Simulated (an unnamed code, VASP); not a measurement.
# Cross-check of W36N (N/W(110)) between VASP and the unnamed code

Aim: how closely do two programs agree when they are given the same cell, functional and k mesh? Of the first pair: The structure shown is the start of the unnamed-code relaxation below; VASP solves that cell, so the two are compared at the walk's first step.

Main program and level: unnamed code; plane waves, with VASP 6.6.1 beside it; PBE.

### 1. The structure

The cell holds 37 atoms: 36 W and 1 N. Cell: a = 8.210 Å, b = 8.210 Å, c = 26.557 Å, α = 90.0°, β = 90.0°, γ = 70.5°. Vacuum lies along c.

### 2. The unnamed code: relaxation, PBE

The unnamed code runs on its default PAW (the set named soft_2) files.

The two programs are compared at the cell with which this relaxation starts, whose forces are those of its first step.

input.yaml

```yaml
crystal:
  lattice:
    - [6.7033722855, -4.74, 0.0]
    - [6.7033722855, 4.74, 0.0]
    - [0.0, 0.0, 26.5566077499]
  atoms:
    - { symbol: W, position: [0.0, 0.0, 0.3388987059] }
    - { symbol: W, position: [0.1666666667, 0.1666666667, 0.4230381205] }
    - { symbol: W, position: [0.0, 0.0, 0.5086038405] }
    - { symbol: W, position: [0.1666666667, 0.1666666667, 0.5911508627] }
    - { symbol: W, position: [0.0, 0.3333333333, 0.3388987059] }
    - { symbol: W, position: [0.1666666667, 0.5, 0.4230381205] }
    - { symbol: W, position: [0.0, 0.3333333333, 0.5086038405] }
    - { symbol: W, position: [0.1666666667, 0.5, 0.5911508627] }
    - { symbol: W, position: [0.0, 0.6666666667, 0.3388987059] }
    - { symbol: W, position: [0.1666666667, 0.8333333333, 0.4230381205] }
    - { symbol: W, position: [0.0, 0.6666666667, 0.5086038405] }
    - { symbol: W, position: [0.1666666667, 0.8333333333, 0.5911508627] }
    - { symbol: W, position: [0.3333333333, 0.0, 0.3388987059] }
    - { symbol: W, position: [0.5, 0.1666666667, 0.4230381205] }
    - { symbol: W, position: [0.3333333333, 0.0, 0.5086038405] }
    - { symbol: W, position: [0.5, 0.1666666667, 0.5911508627] }
    - { symbol: W, position: [0.3333333333, 0.3333333333, 0.3388987059] }
    - { symbol: W, position: [0.5, 0.5, 0.4230381205] }
    - { symbol: W, position: [0.3333333333, 0.3333333333, 0.5086038405] }
    - { symbol: W, position: [0.5, 0.5, 0.5911508627] }
    - { symbol: W, position: [0.3333333333, 0.6666666667, 0.3388987059] }
    - { symbol: W, position: [0.5, 0.8333333333, 0.4230381205] }
    - { symbol: W, position: [0.3333333333, 0.6666666667, 0.5086038405] }
    - { symbol: W, position: [0.5, 0.8333333333, 0.5911508627] }
    - { symbol: W, position: [0.6666666667, 0.0, 0.3388987059] }
    - { symbol: W, position: [0.8333333333, 0.1666666667, 0.4230381205] }
    - { symbol: W, position: [0.6666666667, 0.0, 0.5086038405] }
    - { symbol: W, position: [0.8333333333, 0.1666666667, 0.5911508627] }
    - { symbol: W, position: [0.6666666667, 0.3333333333, 0.3388987059] }
    - { symbol: W, position: [0.8333333333, 0.5, 0.4230381205] }
    - { symbol: W, position: [0.6666666667, 0.3333333333, 0.5086038405] }
    - { symbol: W, position: [0.8333333333, 0.5, 0.5911508627] }
    - { symbol: W, position: [0.6666666667, 0.6666666667, 0.3388987059] }
    - { symbol: W, position: [0.8333333333, 0.8333333333, 0.4230381205] }
    - { symbol: W, position: [0.6666666667, 0.6666666667, 0.5086038405] }
    - { symbol: W, position: [0.8333333333, 0.8333333333, 0.5911508627] }
    - { symbol: "N", position: [0.28, 0.28, 0.6611012941] }
kpoints:
  mp_grid: { grid: [4, 4, 1] }
hamiltonian:
  xc: pbe
scf:
  occupations: { method: fermi_dirac, width: 0.1 }
  convergence: { dr2_threshold: 1.0e-08 }
efield:
  axis: 3
  dipole_correction: true
  ramp_position: 0.97
  ramp_width: 0.06
relax:
  f_tol: 0.02
  max_steps: 60
  constraints:
    - { sites: [0, 1, 4, 5, 8, 9, 12, 13, 16, 17, 20, 21, 24, 25, 28, 29, 32, 33] }
output:
  write_potential: true
  write_density: true
  volumetric_format: npy
```

Launch:

```console
dft run input.yaml --threads 4 --pin off --max-ram 16384MiB --backend cpu --events-out ev --progress --plain --runs-dir out
```

Numbers of over 12 decimals in the logs are rounded to 6 here.

The log of the run:

```text
Engine: dft, aarch64-unknown-linux-gnu
Pseudopotentials: kind: paw
Pseudopotential: W, paw, valence charge 14, recommended cutoff 420 eV (normal), W.paw
Pseudopotential: N, paw, valence charge 5, recommended cutoff 420 eV (normal), N.paw
Functional definition: PBE
  parameter kappa = 0.804
  parameter beta = 0.066725
  exchange = pbe_x(kappa = kappa, mu = beta*pi^2/3)
  correlation = pbe_c(beta = beta)
Crystal: 37 atoms, lattice volume = 1687.618 Å³
Basis set: ecut = 420 eV, 33033 PW (Γ), exchange–correlation on 120×120×360 points (8 copies of the dense FFT grid, shifted against one another)
Bands: 306, of which v1, the nominal top of the filled ones, is band 255 counted from 1 (254 counted from 0)
Symmetry: 2 space group operations
Space group: Cm (ITA 8), of the structure as read, at distance tolerance 1.2e-4 Å
k-points: 7 of 16 (time reversal used)
Non-local potential: W, projectors of the file, l = 0: 3, l = 1: 2, l = 2: 2, l = 3: 1
Non-local potential: N, projectors of the file, l = 0: 2, l = 1: 2, l = 2: 1
PAW form: soft (Blöchl's): semilocal exchange-correlation on the pseudo side does not see the compensation charge
PAW one-centre angular grid: W, 590 points (default); XC on 64 Gauss nodes
PAW one-centre angular grid: N, 110 points (default); XC on 64 Gauss nodes
Initial density: superposition of atomic densities (neutral atoms: chi_scale 0, normalization atom), corrected by the library's trained network
Initial wavefunctions: pseudopotential atomic-orbital guess
Functional: x = pbe(κ = 0.804, μ = 0.219515), c = pbe(β = 0.066725)
SCF iter   1: F=—  HF=-374211.835429 eV  |F-HF|=—  |Δ(HF+E_count)|=         —  Δρ=9.34e-3  dr2=1.77e1  ethr=1.77e-3  p=-0.184 e·Å  D=-1.97e-2 V/Å  ΔV_dip=0.52 eV  dr2_dipole=3.02e-2  V_vac-E_F(+/−)=5.56/5.04 eV  ⟨swp⟩=11.1  Hψ=11277  notcnv=0
efield: sawtooth ramp at fractional position 0.9700 (set: `efield.ramp_position`, or a place that a band, a saddle search or an elastic batch's reference lends), width 0.0600; the density the first Hamiltonian is built on has a dipole p = -0.184 e·Å; the dipole correction subtracts the counter field D = -1.97e-2 V/Å, which shifts the + side's vacuum level by +0.52 eV against the − side's; the planar-averaged density in the ramp window peaks in size at 1.4e-5 e/Å³
preconditioner: auto → LDOS  [metal: Δε(μ)=0.003 eV  Ē_g=4.657 eV  σ=0.100 eV  W_gap=0.01  n_scr=304 (ndim 8)  ℏωp=13.4 eV  f_vac=0.585  D(μ)=26.37/eV (n_scr^D=138)  β→1.0]
SCF iter   2: F=—  HF=-374211.176719 eV  |F-HF|=—  |Δ(HF+E_count)|=   6.59e-1  Δρ=4.69e-3  dr2=2.84e0  ethr=1.77e-3  p=-0.192 e·Å  D=-2.06e-2 V/Å  ΔV_dip=0.55 eV  dr2_dipole=2.06e-2  V_vac-E_F(+/−)=5.45/4.90 eV  ⟨swp⟩=3.4  Hψ=3245  notcnv=0
SCF iter   3: F=—  HF=-374211.025647 eV  |F-HF|=—  |Δ(HF+E_count)|=   1.51e-1  Δρ=5.76e-4  dr2=2.04e-2  ethr=5.59e-4  p=-0.196 e·Å  D=-2.10e-2 V/Å  ΔV_dip=0.56 eV  dr2_dipole=7.67e-5  V_vac-E_F(+/−)=5.46/4.90 eV  ⟨swp⟩=2.9  Hψ=2762  notcnv=0
SCF iter   4: F=—  HF=-374211.029665 eV  |F-HF|=—  |Δ(HF+E_count)|=   4.02e-3  Δρ=2.33e-4  dr2=2.87e-3  ethr=4.00e-6  p=-0.195 e·Å  D=-2.09e-2 V/Å  ΔV_dip=0.56 eV  dr2_dipole=8.02e-6  V_vac-E_F(+/−)=5.46/4.91 eV  ⟨swp⟩=3.1  Hψ=3936  notcnv=0
SCF iter   5: F=—  HF=-374211.029693 eV  |F-HF|=—  |Δ(HF+E_count)|=   2.80e-5  Δρ=8.44e-5  dr2=1.76e-4  ethr=5.63e-7  p=-0.194 e·Å  D=-2.08e-2 V/Å  ΔV_dip=0.55 eV  dr2_dipole=3.01e-6  V_vac-E_F(+/−)=5.46/4.91 eV  ⟨swp⟩=2.0  Hψ=2920  notcnv=0
SCF iter   6: F=—  HF=-374211.029798 eV  |F-HF|=—  |Δ(HF+E_count)|=   1.05e-4  Δρ=3.79e-5  dr2=8.84e-5  ethr=3.45e-8  p=-0.193 e·Å  D=-2.07e-2 V/Å  ΔV_dip=0.55 eV  dr2_dipole=3.79e-7  V_vac-E_F(+/−)=5.46/4.91 eV  ⟨swp⟩=3.3  Hψ=4487  notcnv=0
SCF iter   7: F=—  HF=-374211.029688 eV  |F-HF|=—  |Δ(HF+E_count)|=   1.10e-4  Δρ=1.25e-5  dr2=7.46e-6  ethr=1.74e-8  p=-0.193 e·Å  D=-2.07e-2 V/Å  ΔV_dip=0.55 eV  dr2_dipole=1.20e-7  V_vac-E_F(+/−)=5.46/4.91 eV  ⟨swp⟩=2.1  Hψ=2920  notcnv=0
SCF iter   8: F=—  HF=-374211.031071 eV  |F-HF|=—  |Δ(HF+E_count)|=   1.38e-3  Δρ=5.29e-6  dr2=1.37e-6  ethr=1.47e-9  p=-0.193 e·Å  D=-2.07e-2 V/Å  ΔV_dip=0.55 eV  dr2_dipole=1.43e-9  V_vac-E_F(+/−)=5.46/4.91 eV  ⟨swp⟩=3.6  Hψ=4664  notcnv=0
SCF iter   9: F=—  HF=-374211.031071 eV  |F-HF|=—  |Δ(HF+E_count)|=   3.86e-8  Δρ=2.00e-6  dr2=1.37e-7  ethr=2.69e-10  p=-0.193 e·Å  D=-2.07e-2 V/Å  ΔV_dip=0.55 eV  dr2_dipole=1.06e-11  V_vac-E_F(+/−)=5.46/4.91 eV  ⟨swp⟩=2.7  Hψ=3354  notcnv=0
SCF iter  10: F=—  HF=-374211.031071 eV  |F-HF|=—  |Δ(HF+E_count)|=   3.37e-8  Δρ=6.43e-7  dr2=1.86e-8  ethr=2.69e-11  p=-0.193 e·Å  D=-2.07e-2 V/Å  ΔV_dip=0.55 eV  dr2_dipole=5.85e-12  V_vac-E_F(+/−)=5.46/4.91 eV  ⟨swp⟩=2.7  Hψ=4122  notcnv=0
[...]
k-point 6: bands = [... 251 lower, 3.9169, 4.0386, 4.1210, 4.3175, 4.3499, 4.3729, 4.4931, 4.6079, ... 47 higher]
--- Relaxed structure (9 steps of the walk, 9 accepted, 0 SCFs on fresh bases) ---
  F+E_penalty+E_count = -374213.93151299 eV   max|allowed force component| = 1.041e-2 eV/Å
  atoms:
    - { symbol: W, position: [0.0, 0.0, 0.338899] }
    - { symbol: W, position: [0.1666666667, 0.1666666667, 0.4230381205] }
    - { symbol: W, position: [0.000919825, 0.000919825, 0.508712] }
    - { symbol: W, position: [0.165730, 0.165730, 0.592792] }
    - { symbol: W, position: [-2.7755575615628914e-17, 0.333333, 0.338899] }
    - { symbol: W, position: [0.166667, 0.5, 0.4230381205] }
    - { symbol: W, position: [0.000485866, 0.334310, 0.508764] }
    - { symbol: W, position: [0.166503, 0.500983, 0.593172] }
    - { symbol: W, position: [0.0, 0.6666666667, 0.338899] }
    - { symbol: W, position: [0.166667, 0.8333333333, 0.4230381205] }
    - { symbol: W, position: [-0.0012496, 0.668783, 0.507838] }
    - { symbol: W, position: [0.167286, 0.834743, 0.591225] }
    - { symbol: W, position: [0.333333, -2.7755575615628914e-17, 0.338899] }
    - { symbol: W, position: [0.5, 0.166667, 0.4230381205] }
    - { symbol: W, position: [0.334310, 0.000485866, 0.508764] }
    - { symbol: W, position: [0.500983, 0.166503, 0.593172] }
    - { symbol: W, position: [0.3333333333, 0.3333333333, 0.338899] }
    - { symbol: W, position: [0.5, 0.5, 0.4230381205] }
    - { symbol: W, position: [0.333492, 0.333492, 0.508551] }
    - { symbol: W, position: [0.503474, 0.503474, 0.591512] }
    - { symbol: W, position: [0.333333, 0.6666666667, 0.338899] }
    - { symbol: W, position: [0.500000, 0.833333, 0.4230381205] }
    - { symbol: W, position: [0.332132, 0.666867, 0.508839] }
    - { symbol: W, position: [0.500025, 0.832989, 0.590309] }
[...]
- { symbol: W, position: [0.6666666667, 0.333333, 0.338899] }
    - { symbol: W, position: [0.833333, 0.500000, 0.4230381205] }
    - { symbol: W, position: [0.666867, 0.332132, 0.508839] }
    - { symbol: W, position: [0.832989, 0.500025, 0.590309] }
    - { symbol: W, position: [0.6666666667, 0.6666666667, 0.338899] }
    - { symbol: W, position: [0.8333333333, 0.8333333333, 0.4230381205] }
    - { symbol: W, position: [0.666202, 0.666202, 0.508543] }
    - { symbol: W, position: [0.834592, 0.834592, 0.590300] }
    - { symbol: N, position: [0.304003, 0.304003, 0.635109] }
```

The job ended after 27 min (4 threads of Arm Neoverse V1, shared host; peak memory 9.3 GiB).

Reading the cycles: dr2 is the Hartree energy of the density residual (eV), the measure of convergence; HF is the Harris–Foulkes estimate of the energy, which meets the free energy F at convergence.

### 3. VASP: single point, PBE, start cell, pair 1

The same cell, functional, mesh and smearing now go to VASP, with its own data sets.

Lines of VASP's logs that name or quote its potential files are left out.

INCAR

```
SYSTEM = W36N
PREC = Accurate
ENCUT = 520
EDIFF = 1E-06
NELM = 120
ISMEAR = -1
SIGMA = 0.1
LREAL = Auto
ALGO = Normal
GGA = PE
NBANDS = 136
LASPH = .TRUE.
LORBIT = 11
LWAVE = .FALSE.
LCHARG = .FALSE.
ISIF = 2
LDIPOL = .TRUE.
IDIPOL = 3
DIPOL = 0.5 0.5 0.47
LVHAR = .TRUE.
GGA_COMPAT = .FALSE.
NELMDL = -8
KPAR = 4
```

POSCAR

```
W36N
1.0
    6.7033722855     -4.7400000000      0.0000000000
    6.7033722855      4.7400000000      0.0000000000
    0.0000000000      0.0000000000     26.5566077499
W N
36 1
Direct
    0.0000000000      0.0000000000      0.3388987059
    0.1666666347      0.1666666347      0.4230381043
    0.0000000000      0.0000000000      0.5086038521
    0.1666666347      0.1666666347      0.5911508784
    0.9999999680      0.3333333014      0.3388987059
    0.1666666773      0.5000000107      0.4230381043
    0.9999999680      0.3333333014      0.5086038521
    0.1666666773      0.5000000107      0.5911508784
    0.0000000107      0.6666666773      0.3388987059
    0.1666666454      0.8333333120      0.4230381043
    0.0000000107      0.6666666773      0.5086038521
    0.1666666454      0.8333333120      0.5911508784
    0.3333333014      0.9999999680      0.3388987059
    0.5000000107      0.1666666773      0.4230381043
    0.3333333014      0.9999999680      0.5086038521
    0.5000000107      0.1666666773      0.5911508784
    0.3333333440      0.3333333440      0.3388987059
    0.4999999787      0.4999999787      0.4230381043
    0.3333333440      0.3333333440      0.5086038521
    0.4999999787      0.4999999787      0.5911508784
    0.3333333120      0.6666666454      0.3388987059
    0.5000000213      0.8333333547      0.4230381043
    0.3333333120      0.6666666454      0.5086038521
    0.5000000213      0.8333333547      0.5911508784
    0.6666666773      0.0000000107      0.3388987059
    0.8333333120      0.1666666454      0.4230381043
    0.6666666773      0.0000000107      0.5086038521
    0.8333333120      0.1666666454      0.5911508784
    0.6666666454      0.3333333120      0.3388987059
    0.8333333547      0.5000000213      0.4230381043
    0.6666666454      0.3333333120      0.5086038521
    0.8333333547      0.5000000213      0.5911508784
    0.6666666880      0.6666666880      0.3388987059
    0.8333333227      0.8333333227      0.4230381043
    0.6666666880      0.6666666880      0.5086038521
    0.8333333227      0.8333333227      0.5911508784
    0.2799999642      0.2799999642      0.6611013035
```

KPOINTS

```
Automatic mesh
0
Gamma
4 4 1
0 0 0
```

PAW data sets: W and N (PBE family, release 64).

Launch:

```console
mpirun -np 4 vasp_std
```

The log of the run:

```text
[banner, memory and clock lines left out]
running    4 mpi-ranks, on    1 nodes
[...]
LDA part: xc-table for (Slater+PW92), standard interpolation
 POSCAR, INCAR and KPOINTS ok, starting setup
[...]
entering main loop
       N       E                     dE             d eps       ncg     rms          rms(c)
DAV:   1     0.124293639525E+04    0.12429E+04   -0.80658E+04  1904   0.128E+03
DAV:   2    -0.280186867215E+03   -0.15231E+04   -0.14535E+04  2752   0.270E+02
DAV:   3    -0.463534978154E+03   -0.18335E+03   -0.17648E+03  2312   0.908E+01
DAV:   4    -0.479121241825E+03   -0.15586E+02   -0.15269E+02  3104   0.219E+01
[...]
DAV:  43    -0.450274254231E+03   -0.23835E-05   -0.34614E-07  1200   0.564E-04    0.396E-04
DAV:  44    -0.450274255443E+03   -0.12120E-05   -0.26517E-07  1176   0.495E-04    0.238E-04
DAV:  45    -0.450274255982E+03   -0.53906E-06   -0.19006E-07  1168   0.376E-04
   1 F= -.45027426E+03 E0= -.44984258E+03  d E =-.863361E+00
```

OUTCAR, selected parts (step 3):

```text
  Total      -31.5064031    -43.8258152    -27.9950111      0.0000000      0.0000000      0.4740711
  in kB      -29.9112892    -41.6069911    -26.5776728      0.0000000      0.0000000      0.4500697
  external PRESSURE =     -32.6986510 kB  Pullay stress =       0.0000000 kB

 POSITION                                       TOTAL-FORCE (eV/Angst)
 -----------------------------------------------------------------------------------
      0.00000      0.00000      9.00000        -0.009995      0.000000      0.530333
      2.23446      0.00000     11.23446         0.001632      0.000000     -0.377090
      0.00000      0.00000     13.50679        -0.045915      0.000000      0.057033
      2.23446      0.00000     15.69896         0.908691      0.000000      2.473400
      8.93783     -3.16000      9.00000         0.004596     -0.021043      0.522474
      4.46892      1.58000     11.23446         0.012509      0.006886     -0.378899
      8.93783     -3.16000     13.50679        -0.017080      0.208772     -0.040683
      4.46892      1.58000     15.69896        -0.332337     -0.601606      1.835317
      4.46892      3.16000      9.00000        -0.003221     -0.020809      0.531685
      6.70337      3.16000     11.23446         0.008340     -0.008724     -0.387138
      4.46892      3.16000     13.50679         0.120045      0.126634     -0.097464
      6.70337      3.16000     15.69896         0.048232      0.015813     -0.422193
      8.93783      3.16000      9.00000         0.004596      0.021043      0.522474
      4.46892     -1.58000     11.23446         0.012509     -0.006886     -0.378899
[...]
-----------------------------------------------------------------------------------
    total drift:                                0.001760     -0.000000      0.015016

  FREE ENERGIE OF THE ION-ELECTRON SYSTEM (eV)
  ---------------------------------------------------
  free  energy   TOTEN  =      -450.2742559821 eV

  energy  without entropy=     -449.4108952836  energy(sigma->0) =     -449.84257563

[... 2 further parts left out ...]
[key lines of the parts left out:]
E-fermi :  -0.6732
```

This run has no spin polarisation, so a moment on W, if there is one, isn't seen. Its electron count is odd, so without a moment it is a metal by construction.

### 4. Differences

Known differences besides the potentials themselves: the data sets hold 509 valence electrons in the unnamed code (on its default PAW (the set named soft_2) files) and 221 in VASP; the cutoff is 420 eV in the unnamed code and 520 eV in VASP (PREC = Accurate, projectors in real space). Total energies have different zeros and are not compared.

Forces on 10 of the 37 atoms, those with the largest forces and the largest differences (eV/Å; atoms numbered as in POSCAR):

| atom | unnamed code x, y, z | VASP x, y, z |
| --- | --- | --- |
| W4 | 0.913, 0.000, 2.656 | 0.909, 0.000, 2.473 |
| W8 | -0.334, -0.602, 2.029 | -0.332, -0.602, 1.835 |
| W9 | -0.003, -0.021, 0.356 | -0.003, -0.021, 0.532 |
| W12 | 0.050, 0.014, -0.218 | 0.048, 0.016, -0.422 |
| W16 | -0.334, 0.602, 2.029 | -0.332, 0.602, 1.835 |
| W20 | 0.160, 0.000, 0.101 | 0.167, 0.000, -0.099 |
| W21 | -0.002, -0.013, 0.357 | -0.003, -0.016, 0.532 |
| W28 | 0.050, -0.014, -0.218 | 0.048, -0.016, -0.422 |
| W29 | -0.002, 0.013, 0.357 | -0.003, 0.016, 0.532 |
| N37 | -0.007, 0.000, -5.579 | -0.012, 0.000, -5.600 |

The forces differ by 79 meV/Å r.m.s., which is 11.7 % of the r.m.s. force of 0.679 eV/Å (both taken over all components). Where the cell holds vacuum, a pressure given here is an average over it and none of the material.

### 5. The unnamed code: relaxation, PBE

This run makes the geometry at which the two programs are then compared.

The structure compared here is the end of the unnamed-code relaxation.

This is the run of step 2 again, met here at its other cell.

(Continued in part 2 of 2.)

[Lines on the potential files, build, host, timing and source positions are cut from VASP's logs without a mark.]

[Logs are printed without paths, hosts, clocks, repeated set-up lines and the standing remarks that a program may print on its own settings, such as how far it seeks lower states.]

[Hosts, paths, dates, database ids (printed as entryN), source tags and the programs' standing remarks are cut or masked in the printed files.]

[VASP runs that did not converge can be left out without a line of their own.]
